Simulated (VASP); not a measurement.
These are LDA (Ceperley-Alder, Perdew-Zunger), VASP's LDA PAW potentials (set 64) (plane waves; VASP 6.6.1) values and carry that method's errors.

VASP input:

**POSCAR**
```
TlBr
1
    3.8421335377     0.0000000000     0.0000000000
    0.0000000000     3.8421335377     0.0000000000
    0.0000000000     0.0000000000     3.8421335377
Tl Br
1 1
Direct
  0.0000000000   0.0000000000   0.0000000000
  0.5000000000   0.5000000000   0.5000000000
```

File KPOINTS:
```
Automatic mesh
0
Gamma
8 8 8
0 0 0
```

**INCAR**
```
LWAVE  =  .False.
PREC  =  Accurate
LCHARG  =  .True.
ISMEAR  =  -5   ! tetrahedra, Bloechl
NEDOS  =  601   ! DOS grid
NELM  =  100   ! most electronic steps
EDIFF  =  1E-7   ! SCF stop (eV)
SYSTEM  =  TlBr
LASPH  =  .True.   ! aspherical one-centre terms
LORBIT  =  11
ENCUT  =  520   ! plane-wave cut-off (eV)
ISIF  =  2   ! forces and stress, cell fixed
LREAL  =  .False.   ! projection in real space or not
ALGO  =  Normal   ! blocked Davidson
LMAXMIX  =  4   ! l cut-off of mixed one-centre charges
```

POTCAR, in this order: Tl_d Br (LDA.64 set). Program: vasp_std.

Output of the run:

### OSZICAR
```
       N       E                     dE             d eps       ncg     rms          rms(c)
DAV:   1     0.987373911092E+02    0.98737E+02   -0.10223E+04  1012   0.127E+03
DAV:   2    -0.304544939807E+01   -0.10178E+03   -0.99817E+02  1232   0.254E+02
DAV:   3    -0.672431065430E+01   -0.36789E+01   -0.36743E+01  1088   0.437E+01
DAV:   4    -0.674532602797E+01   -0.21015E-01   -0.21014E-01  1166   0.392E+00
DAV:   5    -0.674552552140E+01   -0.19949E-03   -0.19949E-03  1124   0.375E-01    0.358E+00
DAV:   6    -0.657657263079E+01    0.16895E+00   -0.30550E-01  1042   0.338E+00    0.223E+00
DAV:   7    -0.655865567924E+01    0.17917E-01   -0.88851E-02  1052   0.159E+00    0.103E+00
DAV:   8    -0.655700348464E+01    0.16522E-02   -0.11666E-02  1010   0.785E-01    0.134E-01
DAV:   9    -0.655677506053E+01    0.22842E-03   -0.95717E-04  1154   0.214E-01    0.461E-02
DAV:  10    -0.655679780083E+01   -0.22740E-04   -0.13024E-04  1046   0.707E-02    0.149E-02
DAV:  11    -0.655679166306E+01    0.61378E-05   -0.29326E-05  1036   0.388E-02    0.581E-03
DAV:  12    -0.655679188808E+01   -0.22501E-06   -0.16805E-06  1076   0.933E-03    0.201E-03
DAV:  13    -0.655679187357E+01    0.14511E-07   -0.77893E-08   616   0.227E-03
   1 F= -.65567919E+01 E0= -.65567919E+01  d E =0.000000E+00
```

File OUTCAR:
```
------------------------ aborting loop because EDIFF is reached ----------------------------------------
  FORCE on cell =-STRESS in cart. coord.  units (eV):
  Direction    XX          YY          ZZ          XY          YZ          ZX
  --------------------------------------------------------------------------------------
  Total       -0.0078206     -0.0078206     -0.0078206      0.0000000      0.0000000     -0.0000000
  in kB       -0.2209193     -0.2209193     -0.2209193      0.0000000      0.0000000     -0.0000000
  external PRESSURE =      -0.2209193 kB  Pullay stress =       0.0000000 kB
  volume of cell :       56.72
      direct lattice vectors                 reciprocal lattice vectors
     3.842133538  0.000000000  0.000000000     0.260272057  0.000000000  0.000000000
     0.000000000  3.842133538  0.000000000     0.000000000  0.260272057  0.000000000
     0.000000000  0.000000000  3.842133538     0.000000000  0.000000000  0.260272057
  FREE ENERGIE OF THE ION-ELECTRON SYSTEM (eV)
  ---------------------------------------------------
  free  energy   TOTEN  =        -6.5567918736 eV

  energy  without entropy=       -6.5567918736  energy(sigma->0) =       -6.55679187

 total charge

# of ion       s       p       d       tot
------------------------------------------
    1        1.302   0.168   9.659  11.128
    2        1.619   3.209   0.011   4.840
--------------------------------------------------
tot          2.921   3.377   9.670  15.968
```
(Selected blocks of OUTCAR.)

The compound is TlBr in the CsCl type structure. It was relaxed first, which changed the volume by -11 %.
